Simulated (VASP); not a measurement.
Here is the system:

```
Ba
1.0
   -2.53999     2.53999     2.53999
    2.53999    -2.53999     2.53999
    2.53999     2.53999    -2.53999
Ba
1
Direct
  0.00000   0.00000   0.00000
```

Calculation: r2SCAN meta-GGA, VASP's PBE PAW potentials (set 64) (plane waves; VASP 6.6.1). Settings: 480 eV cut-off, 10×10×10 Γ-centred mesh, first-order Methfessel-Paxton smearing of 0.10 eV, potentials Ba_sv.

Energy and stress use the plane-wave basis of the starting cell.

Question: The ions, cell shape and volume at an external pressure of 15.0 GPa are relaxed. What does this cell relax into?

Answer: 
```
Ba
1.0
   -2.01897     2.01897     2.01897
    2.01897    -2.01897     2.01897
    2.01897     2.01897    -2.01897
Ba
1
Direct
  0.00000   0.00000   0.00000
```
Space group Im-3m (229), at a tolerance of 0.03 Å.

Question: How do energy and volume change from the first to the last step?

Answer: The energy (σ→0) changes by +966.7 meV/atom and the volume by -49.8 %, in 7 ionic steps.

```
step  E(σ→0) (eV)  max force (eV/Å)  pressure (GPa)  volume (Å³)
----  -----------  ----------------  --------------  -----------
1        -26.4313             0.000           -0.03        65.55
2        -23.8136             0.000           47.03        22.82
3        -25.5412             0.000           13.81        33.78
4        -25.4843             0.000           14.66        33.13
5        -25.4368             0.000           15.44        32.63
6        -25.4745             0.000           14.82        33.03
7        -25.4646             0.000           14.99        32.92
```

The element is Ba in the bcc structure, its phase at ambient pressure. Real barium leaves this structure well below 15 GPa, so the compressed bcc cell is hypothetical. This run relaxes it under an external pressure of 15 GPa. Symmetry was kept, so distortions that lower it aren't found.
